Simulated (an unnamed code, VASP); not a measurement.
# H8C7 (amorphous trans-polyacetylene at 250 K): VASP beside the unnamed code, part 2 of 2

Aim: how closely do two programs agree when they are given the same cell, functional and k mesh? Of the first pair: The structure shown is the start of the unnamed-code relaxation below; VASP solves that cell, so the two are compared at the walk's first step.

VASP 6.6.1 and the unnamed code.

So far: Starting point; the unnamed code: relaxation, PBE with D3(BJ).

**3. VASP: single point, PBE with D3(BJ), start cell, pair 1**

Level of this step: PBE with D3(BJ); plane waves and PAW (C, H) (VASP).

The same cell, functional, mesh and smearing now go to VASP, with its own data sets.

Lines of VASP's logs that name or quote its potential files are left out.

INCAR reads:

```
SYSTEM = H8C7
PREC = Accurate
ENCUT = 520
EDIFF = 1E-06
NELM = 120
ISMEAR = -1
SIGMA = 0.05
LREAL = Auto
ALGO = Normal
GGA = PE
IVDW = 12
NBANDS = 342
LORBIT = 11
LWAVE = .FALSE.
LCHARG = .FALSE.
ISIF = 2
LASPH = .TRUE.
GGA_COMPAT = .FALSE.
EFERMI = MIDGAP
```

POSCAR reads:

```
H8C7
1.0
   11.9497000000      0.0000000000      0.0000000000
    0.0000000000     11.9497000000      0.0000000000
    0.0000000000      0.0000000000     11.9497000000
C H
84 96
Direct
    0.0694410738      0.4000602526      0.6861092747
    0.0021423132      0.4442119886      0.5915964418
    0.9526431626      0.3776580165      0.5129417475
    0.8775785166      0.4301195846      0.4299020059
    0.7957103526      0.3797417508      0.3752981246
    0.7225788095      0.4408897294      0.3059993138
    0.6431960635      0.3934073659      0.2434287053
    0.5757131978      0.4622124405      0.1697364787
    0.5227829987      0.4238432764      0.0783032210
    0.4713089032      0.4990418169      0.0008033674
    0.4588567077      0.4691916952      0.8929178138
    0.4035331431      0.5422813962      0.8186397985
    0.3955078370      0.5255027323      0.7102102982
    0.3345690687      0.5770019331      0.6244173494
    0.2533369039      0.6558491008      0.6306099735
    0.1875695624      0.7017163611      0.5356117727
    0.1541963397      0.6378737542      0.4471576692
    0.1071658703      0.6814313330      0.3451885821
    0.1443885621      0.7697180682      0.2878900726
    0.0960526206      0.8117777015      0.1798622560
    0.1255177954      0.9069683758      0.1308066311
    0.0751566985      0.9404001774      0.0299505427
    0.0904625221      0.0417583705      0.9834389148
    0.0597002435      0.0716670711      0.8711097350
    0.0495912031      0.9992468430      0.7888984661
    0.0311806991      0.0356829042      0.6785609681
    0.0197661866      0.9608525737      0.5979982761
    0.0204440279      0.9939161653      0.4774596852
    0.4363122087      0.6721758705      0.3080328376
    0.4208306485      0.7106203503      0.1910759266
[... 144 atom lines left out ...]
    0.7066035131      0.9700829310      0.0687130221
    0.7296417483      0.1309488941      0.1704059516
    0.9440990150      0.0175318209      0.2409934977
    0.8926165510      0.2604667900      0.2177376838
    0.0286785442      0.1933437660      0.2282233027
    0.9528021624      0.2095115359      0.3528791518
```

KPOINTS reads:

```
Automatic mesh
0
Gamma
1 1 1
0 0 0
```

Potentials, in the order of the species: C and H (PBE family, release 64).

Run with:

```bash
$ export OMP_NUM_THREADS=3
$ mpirun -np 1 vasp_gam
```

Numbers of over 12 decimals in the logs are rounded to 6 here.

The program printed:

```text
[banner, memory and clock lines left out]
running    1 mpi-ranks, on    1 nodes
[...]
Offloading initialized ...    1 GPUs detected
[...]
LDA part: xc-table for (Slater+PW92), standard interpolation
 POSCAR, INCAR and KPOINTS ok, starting setup
[...]
entering main loop
       N       E                     dE             d eps       ncg     rms          rms(c)
DAV:   1     0.274373124355E+04    0.27437E+04   -0.22067E+05   684   0.117E+03
DAV:   2    -0.858062108637E+03   -0.36018E+04   -0.33941E+04   864   0.271E+02
DAV:   3    -0.119596867100E+04   -0.33791E+03   -0.33389E+03   856   0.832E+01
DAV:   4    -0.120455004456E+04   -0.85814E+01   -0.85548E+01   848   0.152E+01
[...]
DAV:  15    -0.108864490351E+04    0.11574E-04   -0.43235E-05   784   0.146E-02    0.933E-03
DAV:  16    -0.108864490165E+04    0.18611E-05   -0.10606E-05   792   0.871E-03    0.478E-03
DAV:  17    -0.108864490173E+04   -0.75637E-07   -0.45176E-06   840   0.513E-03
   1 F= -.11008947E+04 E0= -.11008947E+04  d E =-.104372E-04
```

From OUTCAR (step 3):

```text
  FREE ENERGIE OF THE ION-ELECTRON SYSTEM (eV)
  ---------------------------------------------------
  free  energy   TOTEN  =     -1100.8946951395 eV

  energy  without entropy=    -1100.8946847023  energy(sigma->0) =    -1100.89468992
```

The run ends at a pressure of 5.24 GPa, with forces up to 4.1 eV/Å.

**4. Comparison**

Known differences besides the potentials themselves: the cutoff is 420 eV in the unnamed code and 520 eV in VASP (PREC = Accurate, projectors in real space). Total energies have different zeros and are not compared.

Forces on 8 of the 180 atoms, those with the largest forces and the largest differences (eV/Å; atoms numbered as in POSCAR):

```csv
atom,"unnamed code x, y, z","VASP x, y, z"
C20,"0.362, -2.785, 2.407","0.351, -2.803, 2.417"
C27,"0.111, 1.525, -2.471","0.104, 1.482, -2.479"
C35,"-2.225, 2.657, -1.550","-2.188, 2.627, -1.562"
C36,"2.922, -2.628, 1.198","2.891, -2.598, 1.212"
C45,"-0.002, 0.387, -3.781","0.012, 0.371, -3.803"
C72,"1.004, -3.527, -0.057","0.972, -3.522, -0.071"
C77,"1.222, 2.258, 2.690","1.241, 2.267, 2.707"
C78,"-0.049, -2.421, -3.204","-0.035, -2.428, -3.178"
```

The forces differ by 13 meV/Å r.m.s., which is 1.4 % of the r.m.s. force of 0.964 eV/Å (both taken over all components).

**5. The unnamed code: relaxation, PBE with D3(BJ)**

This run makes the geometry at which the two programs are then compared.

The structure compared here is the end of the unnamed-code relaxation.

This is the run of step 2 again, met here at its other cell.

**6. VASP: single point, PBE with D3(BJ), relaxed atoms in a fixed cell, pair 2**

The same cell, functional, mesh and smearing now go to VASP, with its own data sets.

INCAR is that of step 3.

POSCAR reads:

```
H8C7
1.0
   11.9497000000      0.0000000000      0.0000000000
    0.0000000000     11.9497000000      0.0000000000
    0.0000000000      0.0000000000     11.9497000000
C H
84 96
Direct
    0.0435500000      0.3899600000      0.7207600000
    0.9871000000      0.4326800000      0.6183200000
    0.9384100000      0.3691000000      0.5379600000
    0.8711900000      0.4166800000      0.4509300000
    0.8014900000      0.3593400000      0.3807400000
    0.7217400000      0.4144900000      0.3118800000
    0.6482200000      0.3650800000      0.2387700000
    0.5787700000      0.4297800000      0.1674900000
    0.5287700000      0.3931400000      0.0706600000
    0.4771500000      0.4679000000      0.9942500000
    0.4493300000      0.4419400000      0.8856200000
    0.3980400000      0.5162200000      0.8089400000
    0.3747200000      0.4836200000      0.7007800000
    0.3156200000      0.5407000000      0.6153200000
    0.2702500000      0.6468300000      0.6181600000
    0.2081100000      0.6946400000      0.5289900000
    0.1542500000      0.6342400000      0.4465500000
    0.1105300000      0.6764000000      0.3446500000
    0.1330800000      0.7787700000      0.2964800000
    0.0949700000      0.8085700000      0.1887000000
    0.1148900000      0.9096900000      0.1373800000
    0.0820000000      0.9351300000      0.0265100000
    0.1000800000      0.0373900000      0.9773800000
    0.0825300000      0.0677300000      0.8632100000
    0.0606400000      0.9987700000      0.7745100000
    0.0517900000      0.0395000000      0.6622700000
    0.0348300000      0.9769300000      0.5694100000
    0.0297800000      0.0244800000      0.4543800000
    0.4429900000      0.6426000000      0.3399300000
    0.4178900000      0.6836800000      0.2252900000
[... 144 atom lines left out ...]
    0.6906400000      0.0109300000      0.0645200000
    0.7632100000      0.1918300000      0.1361500000
    0.9646500000      0.0479100000      0.2025200000
    0.9225300000      0.3038200000      0.2029600000
    0.0488800000      0.2390200000      0.1568900000
    0.0113900000      0.2334200000      0.2987100000
```

KPOINTS is that of step 3.

The program printed:

```text
[... set-up lines as in an earlier step ...]
 entering main loop
       N       E                     dE             d eps       ncg     rms          rms(c)
DAV:   1     0.266280532841E+04    0.26628E+04   -0.22041E+05   684   0.117E+03
DAV:   2    -0.872574810936E+03   -0.35354E+04   -0.33357E+04   858   0.269E+02
DAV:   3    -0.119404788408E+04   -0.32147E+03   -0.31739E+03   872   0.813E+01
DAV:   4    -0.120223449054E+04   -0.81866E+01   -0.81593E+01   848   0.148E+01
[...]
DAV:  15    -0.109685079148E+04    0.87275E-05   -0.32570E-05   776   0.111E-02    0.733E-03
DAV:  16    -0.109685079003E+04    0.14491E-05   -0.60343E-06   784   0.684E-03    0.414E-03
DAV:  17    -0.109685079072E+04   -0.68912E-06   -0.35681E-06   776   0.377E-03
   1 F= -.11091685E+04 E0= -.11091677E+04  d E =-.147086E-02
```

Hardware: 1 × NVIDIA H100 80GB HBM3 (shared with other runs) with 1 MPI rank × 3 threads of AMD EPYC 7R13 (Zen 3), shared host.

OUTCAR, selected parts (step 6):

```text
  FREE ENERGIE OF THE ION-ELECTRON SYSTEM (eV)
  ---------------------------------------------------
  free  energy   TOTEN  =     -1109.1684636590 eV

  energy  without entropy=    -1109.1669927965  energy(sigma->0) =    -1109.16772823
```

The run ends at a pressure of 0.77 GPa, with forces up to 0.061 eV/Å.

**7. Side by side**

The two programs side by side:

```csv
quantity,unnamed code,VASP,difference
gap on the k mesh (eV),0.765,0.765,0.000
```

The largest component of a force difference here is 28 meV/Å. A gap on the mesh is an upper bound, since the band edges may lie between its points.

**8. Summary of results**

```json
{
  "r.m.s. force difference (single point, PBE with D3(BJ), start cell, pair 1)": "1.4 % of the r.m.s. force",
  "difference in gap on the k mesh (single point, PBE with D3(BJ), relaxed atoms in a fixed cell, pair 2)": "0 eV",
  "r.m.s. force difference (single point, PBE with D3(BJ), relaxed atoms in a fixed cell, pair 2)": "12 meV/Å"
}
```

What this shows: The r.m.s. force difference is 12 meV/Å (single point, PBE with D3(BJ), relaxed atoms in a fixed cell, pair 2), at about the 12 meV/Å picked in this series as the mark of a large difference. Such differences can come from data sets, numerical settings and the points named under the comparisons, not from the functional's error against experiment.

[Lines on the potential files, build, host, timing and source positions are cut from VASP's logs without a mark.]

[Logs are printed without paths, hosts, clocks, repeated set-up lines and the standing remarks that a program may print on its own settings, such as how far it seeks lower states.]

[Hosts, paths, dates, database ids (printed as entryN), source tags and the programs' standing remarks are cut or masked in the printed files.]

[VASP runs that did not converge can be left out without a line of their own.]
